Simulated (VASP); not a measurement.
Si, 1 atom in the cell. The structure is tetragonal, space group I4/mmm (No. 139). The conventional cell has a = 2.590 Å, b = 2.590 Å, c = 4.247 Å, α = 90.00°, β = 90.00°, γ = 90.00°. Si (site symmetry 4/mmm) has 12 Si at 2.59 to 2.80 Å as nearest neighbours. The cell was built by a generator and needn't be a form met in nature.

| Item | Value |
| --- | --- |
| Program | VASP 6.6.1 |
| Task | relaxation of cell and atoms |
| Functional | PBEsol |
| Potentials or basis | VASP PAW PBE potentials, release 64 (Si) |
| Cutoff | 600 eV |
| k mesh | 30 × 30 × 30 |
| Occupations | gaussian, width 0.1 eV |
| Spin | no spin polarisation |
| Dipole correction | no |
| Further INCAR settings | ALGO = Normal; EDIFF = 1e-07; IBRION = 2; EDIFFG = -0.01; NSW = 100; ISIF = 3 |

Potentials or basis: VASP PAW PBE potentials, release 64 (Si).

Run with:

```console
$ cat potpaw_PBE.64/Si/POTCAR > POTCAR
$ mpirun -np 1 vasp_std > vasp.out
```

Hardware: 1 thread of Intel Xeon 6975P-C (shared host).

Q: How long does it take, and how much memory?

A: Wall time 18 min on 1 thread of Intel Xeon 6975P-C (shared host), peak memory 0.32 GiB. Counts: scf iterations 114, k points 1992, ion steps 24.
